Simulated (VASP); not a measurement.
Given:

```
CELL_PARAMETERS angstrom
      0.00000     3.00000     3.00000
      3.00000     0.00000     3.00000
      3.00000     3.00000     0.00000
ATOMIC_POSITIONS crystal
  Li 0.25000 0.25000 0.25000
  Li 0.75000 0.75000 0.75000
  Se 0.00000 0.00000 0.00000
```

All values below come from PBE GGA, VASP's PBE PAW potentials (set 64) (plane waves; VASP). Run with 600 eV cut-off, 6×6×6 Γ-centred mesh, Gaussian smearing of 0.050 eV, potentials Li_sv Se.

Stress in GPa, positive for a compressed cell; the cube axes lie along x, y and z, and the ions stay on their sites.

```json
[
 {"strain": "none", "σxx": "0.05", "σyy": "0.05", "σzz": "0.05"},
 {"strain": "εzz = +2.0 %", "σxx": "-0.28", "σyy": "-0.28", "σzz": "-1.26"},
 {"strain": "εxx = -1.0 %, εyy = -1.0 %, εzz = -1.0 %", "σxx": "1.14", "σyy": "1.14", "σzz": "1.14"},
 {"strain": "εyy = +2.0 %", "σxx": "-0.28", "σyy": "-1.26", "σzz": "-0.28"},
 {"strain": "εxx = +1.0 %, εyy = +1.0 %, εzz = +1.0 %", "σxx": "-0.91", "σyy": "-0.91", "σzz": "-0.91"}
]
```

### Question
Fit C11 and C12 to these rows, and predict the stress for εyy = -4.0 %, εzz = -4.0 %.

### Answer
Least squares on Δσ_i = −C11 ε_i − C12 (ε_j + ε_k) over all components shown gives C11 = 66 GPa and C12 = 17 GPa, and so σxx, σyy, σzz = 1.44, 3.40, 3.40 GPa. The run gave 1.85, 4.03, 4.03 GPa; the difference holds the non-linear terms and numerical noise.

Left out are shears, moved atoms, failed runs and, from the fit, strains over 2.5 %.

The compound is Li2Se in the antifluorite structure. The cell was not relaxed at this level.
